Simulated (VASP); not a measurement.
Data:

```xyz
8
Lattice="4.6121 0.0000 0.0000 0.0000 4.6121 0.0000 0.0000 0.0000 4.6121" Properties=species:S:1:pos:R:3 pbc="T T T"
Si     0.6998     1.4581     3.0835
Si     3.0266     0.8005     1.6274
Si     3.8527     3.8005     3.8099
Si     1.5650     3.0095     0.7231
Ru     4.0307     2.9447     1.7700
Ru     1.6879     3.9893     2.9338
Ru     0.5821     0.6299     0.4853
Ru     3.0037     1.8160     4.0154
```

The numbers are results of PBE GGA, VASP's PBE PAW potentials (set 64) (plane waves; VASP), not measurements. Numerical set-up: 300 eV cut-off, 4×4×4 Γ-centred mesh, Gaussian smearing of 0.050 eV, potentials Si Ru_pv.

At this cut-off the stress carries a Pulay error, which pulls relaxed volumes low.

Problem. The ions are relaxed. Predict the relaxed structure.

Solution. 
```xyz
8
Lattice="4.6121 0.0000 0.0000 0.0000 4.6121 0.0000 0.0000 0.0000 4.6121" Properties=species:S:1:pos:R:3 pbc="T T T"
Si     0.7367     1.5694     3.0424
Si     3.0428     0.7366     1.5695
Si     3.8757     3.8750     3.8755
Si     1.5696     3.0431     0.7368
Ru     3.9862     2.9319     1.6802
Ru     1.6803     3.9864     2.9319
Ru     0.6256     0.6259     0.6256
Ru     2.9315     1.6802     3.9864
```
Space group P2_13 (198), at a tolerance of 0.03 Å.

Problem. How much energy does the relaxation gain?

Solution. The energy (σ→0) changes by -140.7 meV/atom, in 14 ionic steps.

```
step  E(σ→0) (eV)  max force (eV/Å)  pressure (GPa)  volume (Å³)
----  -----------  ----------------  --------------  -----------
1        -62.0460             4.810           27.58        98.11
2        -62.7145             2.214           22.22        98.11
3        -63.0817             0.772           21.48        98.11
4        -63.1496             0.389           20.43        98.11
5        -63.1518             0.373           20.24        98.11
6        -63.1685             0.141           19.76        98.11
7        -63.1691             0.126           19.66        98.11
8        -63.1709             0.063           19.63        98.11
9        -63.1709             0.066           19.63        98.11
10       -63.1715             0.034           19.67        98.11
11       -63.1716             0.030           19.71        98.11
12       -63.1717             0.014           19.72        98.11
13       -63.1717             0.012           19.72        98.11
14       -63.1717             0.005           19.72        98.11
```

The structure is a typed RuSi crystal. In the starting cell atoms are displaced from their ideal sites. This run relaxes the ions in a fixed cell. The run is one of a series of settings (EDIFFG = -0.005, IBRION = 2, NSW = 50 against the base run), some of them coarse on purpose.
